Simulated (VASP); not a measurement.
Input for VASP

### KPOINTS
```
Automatic mesh
0
Gamma
7 7 5
0 0 0
```

POSCAR:
```
PtTe2
1
    2.0150000000    -3.4900820000     0.0000000000
    2.0150000000     3.4900820000     0.0000000000
    0.0000000000     0.0000000000     5.2200000000
Te Pt
2 1
Direct
  0.3559465195   0.7036068304   0.2540000000
  0.6666670000   0.3333330000   0.7460000000
  0.0000000000   0.0000000000   0.0000000000
```

### INCAR
```
SYSTEM = PtTe2
PREC = Accurate
ENCUT = 400
EDIFF = 1E-6
NELM = 100
ALGO = Normal
LREAL = .FALSE.
LASPH = .TRUE.
ISMEAR = 1
SIGMA = 0.1
GGA = PE
LMAXMIX = 6
LWAVE = .FALSE.
LCHARG = .FALSE.
ISIF = 2
IBRION = 2
NSW = 2
EDIFFG = -0.01
```

POTCAR, in this order: Te Pt (PBE.64 set). Program: vasp_std.

Output

File standard output:
```
 POSCAR found type information on POSCAR TePt
 POSCAR found :  2 types and       3 ions
 Reading from existing POTCAR
 Reading from existing POTCAR
 LDA part: xc-table for (Slater+PW92), standard interpolation
 POSCAR, INCAR and KPOINTS ok, starting setup
 WAVECAR not read
 entering main loop
       N       E                     dE             d eps       ncg     rms          rms(c)
DAV:   1     0.920519381860E+02    0.92052E+02   -0.81180E+03  3810   0.100E+03
DAV:   2    -0.103483798272E+02   -0.10240E+03   -0.10005E+03  4775   0.195E+02
DAV:   3    -0.137937095078E+02   -0.34453E+01   -0.34223E+01  4474   0.390E+01
DAV:   4    -0.138397924975E+02   -0.46083E-01   -0.46076E-01  5317   0.483E+00
DAV:   5    -0.138401959862E+02   -0.40349E-03   -0.40348E-03  4586   0.353E-01    0.138E+01
DAV:   6    -0.135753797359E+02    0.26482E+00   -0.23625E+00  3802   0.144E+01    0.947E+00
DAV:   7    -0.134788019289E+02    0.96578E-01   -0.60602E-01  3767   0.792E+00    0.387E+00
DAV:   8    -0.134511419953E+02    0.27660E-01   -0.69980E-02  4026   0.249E+00    0.921E-01
DAV:   9    -0.134496544842E+02    0.14875E-02   -0.10608E-02  4327   0.935E-01    0.354E-01
DAV:  10    -0.134497830208E+02   -0.12854E-03   -0.12784E-03  4243   0.291E-01    0.973E-02
DAV:  11    -0.134497627374E+02    0.20283E-04   -0.13797E-04  4565   0.112E-01    0.437E-02
DAV:  12    -0.134497622785E+02    0.45885E-06   -0.13838E-05  4131   0.277E-02    0.323E-02
DAV:  13    -0.134497625799E+02   -0.30140E-06   -0.38170E-06  4215   0.142E-02
   1 F= -.13449763E+02 E0= -.13449195E+02  d E =-.134498E+02
 curvature:   0.00 expect dE= 0.000E+00 dE for cont linesearch  0.000E+00
 trial: gam= 0.00000 g(F)=  0.924E-01 g(S)=  0.000E+00 ort = 0.000E+00 (trialstep = 0.100E+01)
 search vector abs. value=  0.924E-01
 bond charge predicted
       N       E                     dE             d eps       ncg     rms          rms(c)
DAV:   1    -0.134929513246E+02   -0.43189E-01   -0.94674E+00  3690   0.183E+01    0.114E+00
DAV:   2    -0.135086026806E+02   -0.15651E-01   -0.16644E-01  4740   0.308E+00    0.379E-01
DAV:   3    -0.135080189058E+02    0.58377E-03   -0.29670E-03  4215   0.421E-01    0.261E-01
DAV:   4    -0.135077725499E+02    0.24636E-03   -0.98916E-04  4558   0.222E-01    0.755E-02
DAV:   5    -0.135077583075E+02    0.14242E-04   -0.15132E-04  4131   0.114E-01    0.436E-02
DAV:   6    -0.135077514742E+02    0.68333E-05   -0.35533E-05  4194   0.449E-02    0.148E-02
DAV:   7    -0.135077510670E+02    0.40725E-06   -0.16795E-06  2898   0.100E-02
   2 F= -.13507751E+02 E0= -.13506978E+02  d E =-.579885E-01
 trial-energy change:   -0.057988  1 .order   -0.058949   -0.092439   -0.025459
 step:   1.4336(harm=  1.3801)  dis= 0.05044  next Energy=   -13.513192 (dE=-0.634E-01)
```

OUTCAR:
```
------------------------ aborting loop because EDIFF is reached ----------------------------------------
  FORCE on cell =-STRESS in cart. coord.  units (eV):
  Direction    XX          YY          ZZ          XY          YZ          ZX
  --------------------------------------------------------------------------------------
  Total        2.1213123      2.2812261      1.7357580     -0.2437057     -0.1893997     -0.5070621
  in kB       46.2917951     49.7814721     37.8781344     -5.3182050     -4.1331273    -11.0652324
  external PRESSURE =      44.6504672 kB  Pullay stress =       0.0000000 kB
  volume of cell :       73.42
      direct lattice vectors                 reciprocal lattice vectors
     2.015000000 -3.490082000  0.000000000     0.248138958 -0.143263110  0.000000000
     2.015000000  3.490082000  0.000000000     0.248138958  0.143263110  0.000000000
     0.000000000  0.000000000  5.220000000     0.000000000  0.000000000  0.191570881
 POSITION                                       TOTAL-FORCE (eV/Angst)
 -----------------------------------------------------------------------------------
      2.10214      1.20208      1.35860        -0.233025     -0.114497      0.198379
      2.01268     -1.16480      3.86683         0.161106      0.049824     -0.275971
      0.03519      0.01272      5.21458         0.071919      0.064672      0.077592
 -----------------------------------------------------------------------------------
    total drift:                               -0.000078     -0.000046     -0.000077
  FREE ENERGIE OF THE ION-ELECTRON SYSTEM (eV)
  ---------------------------------------------------
  free  energy   TOTEN  =       -13.5077510670 eV

  energy  without entropy=      -13.5054314616  energy(sigma->0) =      -13.50697787
```
(Selected blocks of OUTCAR.)

Question: Read input and log: which fault does this run have?
A. the lattice vectors form a left-handed set
B. NSW is too small for the relaxation to finish
C. Methfessel-Paxton smearing was used on a material with a gap
D. EDIFF is too loose for the force threshold

Answer: B, NSW is too small for the relaxation to finish. The run did not converge; its last values are not results. Against the sound run, the energy per atom (σ→0) rises by 0.005 eV/atom; the pressure goes up by 1.08 GPa.

To mend it, set NSW = 40.

The mended run (PBE GGA, plane waves, VASP's PBE PAW potentials (set 64)) converges, and its OSZICAR ends with
```
   9 F= -.13523610E+02 E0= -.13522812E+02  d E =-.221776E-03
```

The compound is PtTe2 in the 1T layered structure. In the starting cell atoms are displaced from their ideal sites.
